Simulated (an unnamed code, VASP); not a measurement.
# Cross-check of Al29W (S5(310) boundary in fcc Al with W (substitutional)) between VASP and the unnamed code, part 3 of 3

Aim: how closely do two programs agree when they are given the same cell, functional and k mesh? Of the first pair: The structure shown is the start of the unnamed-code relaxation below; VASP solves that cell, so the two are compared at the walk's first step.

VASP 6.6.1 and the unnamed code.

So far. Step 4 (Comparison): The forces differ by 4.7 meV/Å r.m.s., which is 2.1 % of the r.m.s. force of 0.222 eV/Å (both taken over all components). Step 5 (unnamed code: relaxation, PBE): This is the run of step 2 again, met here at its other cell.

**6. VASP: single point, PBE, relaxed atoms in a fixed cell, pair 2**

Level of this step: PBE; plane waves and PAW (Al, W) (VASP).

The same cell, functional, mesh and smearing now go to VASP, with its own data sets.

Input file INCAR:

```
SYSTEM = Al29W
PREC = Accurate
ENCUT = 520
EDIFF = 1E-06
NELM = 120
ISMEAR = -1
SIGMA = 0.1
LREAL = .FALSE.
ALGO = Normal
GGA = PE
NBANDS = 68
LASPH = .TRUE.
LORBIT = 11
LWAVE = .FALSE.
LCHARG = .FALSE.
ISIF = 2
GGA_COMPAT = .FALSE.
KPAR = 4
```

Input file POSCAR:

```
Al29W
1.0
    6.4004025500      0.0000000000      0.0000000000
    0.0000000000      4.0479700000      0.0000000000
    0.0000000000      0.0000000000     30.2012076500
Al W
29 1
Direct
    0.9000000000      0.5000000000      0.1655562936
    0.6000000000      0.0000000000      0.1867488320
    0.3000000000      0.5000000000      0.2079413705
    0.0000000000      0.0000000000      0.2291339090
    0.7000000000      0.5000000000      0.2503264475
    0.3992915394      0.0000000000      0.2729723383
    0.1089179016      0.5000000000      0.2963983754
    0.8112662961      0.0000000000      0.3113198442
    0.5127026552      0.5000000000      0.3366019667
    0.2191200603      0.0000000000      0.3643190820
    0.9145003795      0.5000000000      0.3803393751
    0.6231728864      0.0000000000      0.3937569440
    0.2843735544      0.5000000000      0.4406300286
    0.6146148096      0.0000000000      0.4813995365
    0.9072062786      0.5000000000      0.4969186179
    0.2106940229      0.0000000000      0.5140161538
    0.5039757484      0.5000000000      0.5385201039
    0.8061983706      0.0000000000      0.5642374685
    0.1031505935      0.5000000000      0.5801182416
    0.3979252517      0.0000000000      0.6025413474
    0.6978468684      0.5000000000      0.6261023484
    0.0031567532      0.0000000000      0.6462480643
    0.2972757969      0.5000000000      0.6672122970
    0.5926786606      0.0000000000      0.6904451022
    0.8941057547      0.5000000000      0.7084760256
    0.1971803664      0.0000000000      0.7311516959
    0.4905627861      0.5000000000      0.7565295132
    0.7971654055      0.0000000000      0.7738929830
    0.0824952115      0.5000000000      0.7897804032
    0.9855651867      0.0000000000      0.4391531870
```

Input file KPOINTS:

```
Automatic mesh
0
Gamma
4 6 1
0 0 0
```

Potentials, in the order of the species: Al and W (PBE family, release 64).

On the command line:

```
> mpirun -np 4 vasp_std
```

Log:

```text
[banner, memory and clock lines left out]
running    4 mpi-ranks, on    1 nodes
[...]
[... a notice as in an earlier step ...]

 LDA part: xc-table for (Slater+PW92), standard interpolation
 POSCAR, INCAR and KPOINTS ok, starting setup
[...]
entering main loop
       N       E                     dE             d eps       ncg     rms          rms(c)
DAV:   1     0.217483194187E+03    0.21748E+03   -0.30880E+04  1632   0.105E+03
DAV:   2    -0.963761916082E+02   -0.31386E+03   -0.29054E+03  2044   0.161E+02
DAV:   3    -0.120359384079E+03   -0.23983E+02   -0.22716E+02  2392   0.386E+01
DAV:   4    -0.121504918602E+03   -0.11455E+01   -0.11325E+01  2552   0.879E+00
[...]
DAV:  27    -0.117826292922E+03   -0.48212E-05   -0.45460E-07  1292   0.166E-03    0.228E-03
DAV:  28    -0.117826294043E+03   -0.11218E-05   -0.14381E-07  1144   0.102E-03    0.117E-03
DAV:  29    -0.117826294390E+03   -0.34612E-06   -0.87382E-08  1092   0.854E-04
   1 F= -.11782629E+03 E0= -.11761059E+03  d E =-.431409E+00
```

From OUTCAR (step 6):

```text
  Total      -11.6822252     -8.4715532     -0.5532495      0.0000000      0.0000000      0.0349245
  in kB      -23.9203357    -17.3462156     -1.1328248      0.0000000      0.0000000      0.0715109
  external PRESSURE =     -14.1331254 kB  Pullay stress =       0.0000000 kB

 POSITION                                       TOTAL-FORCE (eV/Angst)
 -----------------------------------------------------------------------------------
      5.76036      2.02399      5.00000        -0.072239      0.000000      0.219791
      3.84024      0.00000      5.64004         0.173728      0.000000     -0.040853
      1.92012      2.02399      6.28008        -0.183974      0.000000     -0.080405
      0.00000      0.00000      6.92012         0.053480      0.000000     -0.084573
      4.48028      2.02399      7.56016         0.027701      0.000000     -0.010746
      2.55563      0.00000      8.24409         0.000055      0.000000      0.000705
      0.69712      2.02399      8.95159        -0.000588      0.000000      0.004427
      5.19243      0.00000      9.40224        -0.000156      0.000000     -0.000143
      3.28150      2.02399     10.16579         0.001571      0.000000      0.001661
      1.40246      0.00000     11.00288        -0.005076      0.000000      0.011098
      5.85317      2.02399     11.48671         0.003455      0.000000      0.016361
      3.98856      0.00000     11.89194         0.008173      0.000000      0.004126
      1.82011      2.02399     13.30756        -0.015078      0.000000     -0.000416
      3.93378      0.00000     14.53885         0.009163      0.000000     -0.004668
[...]
-----------------------------------------------------------------------------------
    total drift:                               -0.000028      0.000000     -0.000050

  FREE ENERGIE OF THE ION-ELECTRON SYSTEM (eV)
  ---------------------------------------------------
  free  energy   TOTEN  =      -117.8262943896 eV

  energy  without entropy=     -117.3948852855  energy(sigma->0) =     -117.61058984

[... 2 parts as in an earlier step ...]

[... 1 further part left out ...]
[key lines of the parts left out:]
E-fermi :   3.4840
```

**7. Differences**

What differs besides the data sets and the points named for the pairs above, as far as they apply: the data sets hold 101 valence electrons in the unnamed code (on its PAW soft_1 files) and 93 in VASP. Total energies have different zeros and are not compared.

Forces on 8 of the 30 atoms, those with the largest forces and the largest differences (eV/Å; atoms numbered as in POSCAR):

```
atom        unnamed x, y, z           VASP x, y, z
 Al1   -0.072, 0.000, 0.220   -0.072, 0.000, 0.220
 Al2   0.174, 0.000, -0.041   0.174, 0.000, -0.041
 Al3  -0.184, 0.000, -0.080  -0.184, 0.000, -0.080
 Al4   0.054, 0.000, -0.085   0.053, 0.000, -0.085
 Al5   0.028, 0.000, -0.011   0.028, 0.000, -0.011
Al11  -0.001, 0.000, -0.001    0.003, 0.000, 0.016
Al13    0.001, 0.000, 0.000   -0.015, 0.000, 0.000
Al15    0.001, 0.000, 0.000   0.006, 0.000, -0.018
```

The forces differ by 4.2 meV/Å r.m.s., which is 10.7 % of the r.m.s. force of 0.039 eV/Å (both taken over all components).

**8. Results**

```json
{
 "r.m.s. force difference (single point, PBE, start cell, pair 1)": "2.1 % of the r.m.s. force",
 "r.m.s. force difference (single point, PBE, relaxed atoms in a fixed cell, pair 2)": "4.2 meV/Å"
}
```

**Reading.** The r.m.s. force difference is 2.1 % of the r.m.s. force (single point, PBE, start cell, pair 1), within the 3 % picked in this series as the mark of a large difference. The data sets hold unlike numbers of valence electrons (101 in the unnamed code and 93 in VASP), so part of the differences may come from the potentials. How closely two codes agree says nothing of how well the functional describes the real material.

[Lines on the potential files, build, host, timing and source positions are cut from VASP's logs without a mark.]

[Logs are printed without paths, hosts, clocks, repeated set-up lines and the standing remarks that a program may print on its own settings, such as how far it seeks lower states.]

[Hosts, paths, dates, database ids (printed as entryN), source tags and the programs' standing remarks are cut or masked in the printed files.]

[VASP runs that did not converge can be left out without a line of their own.]
